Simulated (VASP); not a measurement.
OSZICAR of a VASP run on B:

OSZICAR:
```
       N       E                     dE             d eps       ncg     rms           ort
SDA:   1    -0.243547187781E+00   -0.24355E+00    0.00000E+00     6   0.117E-07   0.000E+00
SDA:   2    -0.243547210130E+00   -0.22349E-07   -0.22820E-07     6   0.343E-06  -0.423E-07
SDA:   3    -0.244590911389E+00   -0.10437E-02   -0.68793E-03     6   0.144E-02  -0.104E-04
SDA:   4    -0.263342511523E+00   -0.18752E-01   -0.19332E-01     6   0.417E-01  -0.410E-02
CGA:   5    -0.287195954354E+00   -0.23853E-01   -0.24205E-01     6   0.128E-01  -0.910E-02
CGA:   6    -0.291635925251E+00   -0.44400E-02   -0.43653E-02     6   0.273E-02  -0.379E-03
CGA:   7    -0.292505879911E+00   -0.86995E-03   -0.87386E-03     6   0.298E-03   0.580E-05
CGA:   8    -0.292616762440E+00   -0.11088E-03   -0.11101E-03     6   0.548E-04   0.664E-06
CGA:   9    -0.292636654293E+00   -0.19892E-04   -0.19899E-04     6   0.767E-05   0.647E-07
CGA:  10    -0.292639801274E+00   -0.31470E-05   -0.31196E-05     6   0.153E-05   0.574E-07
CGA:  11    -0.292640462045E+00   -0.66077E-06   -0.65502E-06     6   0.373E-06   0.107E-07
   1 F= -.29264046E+00 E0= -.29264046E+00  d E =-.171415E-11  mag=     1.0000
```

**Question.** Which electronic solver shows in the log?

**Answer.** It is steepest descent (the opening step of the all-band solvers) and then all-band conjugate gradients (ALGO = All or Conjugate). The INCAR had ALGO = All.

**Question.** How was spin treated?

**Answer.** Collinear spin (ISPIN = 2): the summary line carries one mag value, 1.00 μB in the cell.

**Question.** Can the final energy be trusted as converged?

**Answer.** Self-consistency was reached. It stopped with EDIFF = 1E-6, NELM = 200 (LDA (Ceperley-Alder, Perdew-Zunger), plane waves, VASP's LDA PAW potentials (set 64)). That alone doesn't prove that the p electron is in the lowest orbital state.

The cell is a free atom in a box. The total moment is imposed (NUPDOWN = 1), which matches boron's doublet ground state.
